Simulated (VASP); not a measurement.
A convergence study with VASP on AgCl (space group no. 225 when undisturbed): one setting is varied, all else stays as given below, so the limit is that of these other settings. One atom is moved off its site, so that forces are finite.

```
AgCl
1.0
    0.00000     2.76112     2.76112
    2.76112     0.00000     2.76112
    2.76112     2.76112     0.00000
Ag Cl
1 1
Cartesian
  0.00000   0.00000   0.05000
  2.76112   2.76112   2.76112
```

Level of theory: PBE GGA, VASP's PBE PAW potentials (set 64) (plane waves; VASP). The tightest run used: 720 eV cut-off, 8×8×8 Γ-centred mesh, Fermi-Dirac smearing of 0.020 eV, potentials Ag Cl.

Task: The settings run are ENCUT = 105; ENCUT = 120; ENCUT = 135; ENCUT = 150; ENCUT = 165; ENCUT = 180; ENCUT = 210; ENCUT = 240; ENCUT = 270; ENCUT = 330; ENCUT = 360; ENCUT = 405; ENCUT = 450; ENCUT = 525; ENCUT = 600; ENCUT = 720. From which on does the energy per atom stay within 0.001 eV/atom of the tightest run?

Result: From ENCUT = 270 on: it is off by 0.0005 there and by no more than 0.001 in any finer run, while ENCUT = 240 is off by 0.0061.
```
setting      E (eV/atom)  pressure (GPa)  plane waves  difference judged (eV/atom)
-----------  -----------  --------------  -----------  ---------------------------
ENCUT = 105       9.6147         -664.91          113                      12.3079
ENCUT = 120       2.4217         -432.61          137                       5.1149
ENCUT = 135      -0.7593         -272.98          169                       1.9339
ENCUT = 150      -1.7722         -168.40          190                       0.9210
ENCUT = 165      -2.2879         -101.19          210                       0.4053
ENCUT = 180      -2.5180          -59.75          259                       0.1753
ENCUT = 210      -2.6599          -17.48          303                       0.0333
ENCUT = 240      -2.6871           -2.68          363                       0.0061
ENCUT = 270      -2.6937            1.33          444                       0.0005
ENCUT = 330      -2.6937            1.80          588                       0.0005
ENCUT = 360      -2.6929            1.82          666                       0.0003
ENCUT = 405      -2.6931            2.04          791                       0.0001
ENCUT = 450      -2.6932            2.19          941                       0.0000
ENCUT = 525      -2.6932            2.19         1174                       0.0000
ENCUT = 600      -2.6932            2.22         1424                       0.0000
ENCUT = 720      -2.6932            2.26         1868                       0.0000
```

Left out are rungs that failed or repeat a setting and relaxations that didn't move; long series are thinned to 24 rows.

The structure is a typed AgCl crystal (space group no. 225). The cell was not relaxed at this level, it is distorted from the ideal structure.
